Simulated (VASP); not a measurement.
The input files of a VASP run:

**INCAR**
```
SYSTEM = FeP
PREC = Accurate
ENCUT = 520
EDIFF = 1E-6
NELM = 60
ALGO = Normal
LREAL = .FALSE.
LASPH = .TRUE.
ISMEAR = 0
SIGMA = 0.05
GGA = PE
LMAXMIX = 4
ISPIN = 2
MAGMOM = 4.0 0.0
LORBIT = 10
LWAVE = .FALSE.
LCHARG = .FALSE.
ISIF = 2
```

### KPOINTS
```
Automatic mesh
0
Gamma
7 7 7
0 0 0
```

### POSCAR
```
FeP
1
    1.7564950000     1.0141130000     3.0062330000
   -1.7564950000     1.0141130000     3.0062330000
    0.0000000000    -2.0282260000     3.0062330000
Fe P
1 1
Direct
  0.7624000000   0.7624000000   0.7624000000
  0.2376000000   0.2376000000   0.2376000000
```

POTCAR, in this order: P Fe (PBE.64 set). Program: vasp_std.

Output

File standard output:
```
 POSCAR found type information on POSCAR FeP
 POSCAR found :  2 types and       2 ions
 Reading from existing POTCAR
 Reading from existing POTCAR
 WARNING: type information on POSCAR and POTCAR are incompatible
 POTCAR overwrites the type information in POSCAR
 typ   1 type information:  Fe P
 WARNING: type information on POSCAR and POTCAR are incompatible
 POTCAR overwrites the type information in POSCAR
 typ   2 type information:  P  Fe
 LDA part: xc-table for (Slater+PW92), standard interpolation
 POSCAR, INCAR and KPOINTS ok, starting setup
 WAVECAR not read
 entering main loop
       N       E                     dE             d eps       ncg     rms          rms(c)
DAV:   1     0.557050404205E+02    0.55705E+02   -0.57382E+03  2112   0.108E+03
DAV:   2    -0.813966632128E+01   -0.63845E+02   -0.59505E+02  2140   0.201E+02
DAV:   3    -0.116270722240E+02   -0.34874E+01   -0.33091E+01  2612   0.527E+01
DAV:   4    -0.117162959298E+02   -0.89224E-01   -0.88978E-01  2540   0.797E+00
DAV:   5    -0.117186900528E+02   -0.23941E-02   -0.23935E-02  2680   0.139E+00    0.142E+01
DAV:   6    -0.180145150332E+02   -0.62958E+01   -0.54553E+01  2432   0.977E+01    0.245E+01
DAV:   7    -0.128812587447E+02    0.51333E+01   -0.39945E+01  2488   0.787E+01    0.543E+00
DAV:   8    -0.129601342917E+02   -0.78876E-01   -0.93184E-01  2696   0.942E+00    0.370E+00
DAV:   9    -0.130528068686E+02   -0.92673E-01   -0.17337E-01  3124   0.458E+00    0.300E+00
DAV:  10    -0.131853032528E+02   -0.13250E+00   -0.17038E-01  3284   0.514E+00    0.338E+00
DAV:  11    -0.130801098633E+02    0.10519E+00   -0.82687E-02  2888   0.441E+00    0.369E+00
DAV:  12    -0.132237953175E+02   -0.14369E+00   -0.74868E-01  2864   0.107E+01    0.121E+00
DAV:  13    -0.132325229679E+02   -0.87277E-02   -0.58220E-02  3248   0.276E+00    0.695E-01
DAV:  14    -0.132386629213E+02   -0.61400E-02   -0.15321E-02  2864   0.136E+00    0.414E-01
DAV:  15    -0.132379672246E+02    0.69570E-03   -0.30158E-03  3124   0.575E-01    0.474E-01
DAV:  16    -0.132401217370E+02   -0.21545E-02   -0.45209E-03  2860   0.980E-01    0.131E-01
DAV:  17    -0.132397274808E+02    0.39426E-03   -0.10506E-03  2804   0.476E-01    0.275E-01
DAV:  18    -0.132403135122E+02   -0.58603E-03   -0.13765E-03  2788   0.568E-01    0.271E-02
DAV:  19    -0.132402986954E+02    0.14817E-04   -0.94705E-05  2984   0.139E-01    0.688E-02
DAV:  20    -0.132403300965E+02   -0.31401E-04   -0.13364E-04  2900   0.159E-01    0.106E-02
DAV:  21    -0.132403319008E+02   -0.18043E-05   -0.65867E-06  1948   0.223E-02    0.601E-03
DAV:  22    -0.132403320853E+02   -0.18448E-06   -0.15352E-06  1204   0.200E-02
   1 F= -.13240332E+02 E0= -.13239248E+02  d E =-.216846E-02  mag=     2.5895
```

### OUTCAR
```
------------------------ aborting loop because EDIFF is reached ----------------------------------------
  FORCE on cell =-STRESS in cart. coord.  units (eV):
  Direction    XX          YY          ZZ          XY          YZ          ZX
  --------------------------------------------------------------------------------------
  Total       -2.7445392     -2.7445399     -3.2002524      0.0000000      0.0000000     -0.0000000
  in kB     -136.8588416   -136.8588791   -159.5833779      0.0000000      0.0000000     -0.0000000
  external PRESSURE =    -144.4336995 kB  Pullay stress =       0.0000000 kB
  volume of cell :       32.13
      direct lattice vectors                 reciprocal lattice vectors
     1.756495000  1.014113000  3.006233000     0.284657799  0.164347234  0.110880738
    -1.756495000  1.014113000  3.006233000    -0.284657799  0.164347234  0.110880738
     0.000000000 -2.028226000  3.006233000     0.000000000 -0.328694468  0.110880738
 POSITION                                       TOTAL-FORCE (eV/Angst)
 -----------------------------------------------------------------------------------
      0.00000      0.00000      6.87586         0.000000      0.000000     -0.180502
      0.00000      0.00000      2.14284         0.000000      0.000000      0.180502
 -----------------------------------------------------------------------------------
    total drift:                                0.000000     -0.000002      0.000128
  FREE ENERGIE OF THE ION-ELECTRON SYSTEM (eV)
  ---------------------------------------------------
  free  energy   TOTEN  =       -13.2403320853 eV

  energy  without entropy=      -13.2381636278  energy(sigma->0) =      -13.23924786

 total charge

# of ion       s       p       d       tot
------------------------------------------
    1        1.055   1.370   0.000   2.426
    2        0.371   0.357   6.177   6.905
--------------------------------------------------
tot          1.427   1.727   6.177   9.331

 magnetization (x)

# of ion       s       p       d       tot
------------------------------------------
    1        0.018  -0.055   0.000  -0.037
    2        0.059   0.030   2.511   2.599
--------------------------------------------------
tot          0.077  -0.025   2.511   2.562
```
(Selected blocks of OUTCAR.)

Read input and log: which fault does this run have?
(A) NSW is too small for the relaxation to finish
(B) one atom is typed twice, on or next to the same site
(C) POTCAR lists the elements in another order than POSCAR
(D) LSORBIT needs the non-collinear program vasp_ncl

C, POTCAR lists the elements in another order than POSCAR. The run ends without an error. Fe and P have changed places, but in this cell, with one atom of each at x and −x, the swap only gives the inverted image of the same crystal. Energy, pressure, largest force and cell moment therefore match the sound run's to within convergence. In most other structures the swap would give a different crystal and wrong results.

To mend it, use POTCAR Fe P of the PBE.64 set.

The mended run (PBE GGA, plane waves, VASP's PBE PAW potentials (set 64)) converges, and its OSZICAR ends with
```
   1 F= -.13240332E+02 E0= -.13239249E+02  d E =-.216663E-02  mag=     2.5897
```

The structure was generated: FeP was put into the alpha-GeTe type (R3m), which need not be its known phase. The cell was not relaxed at this level.
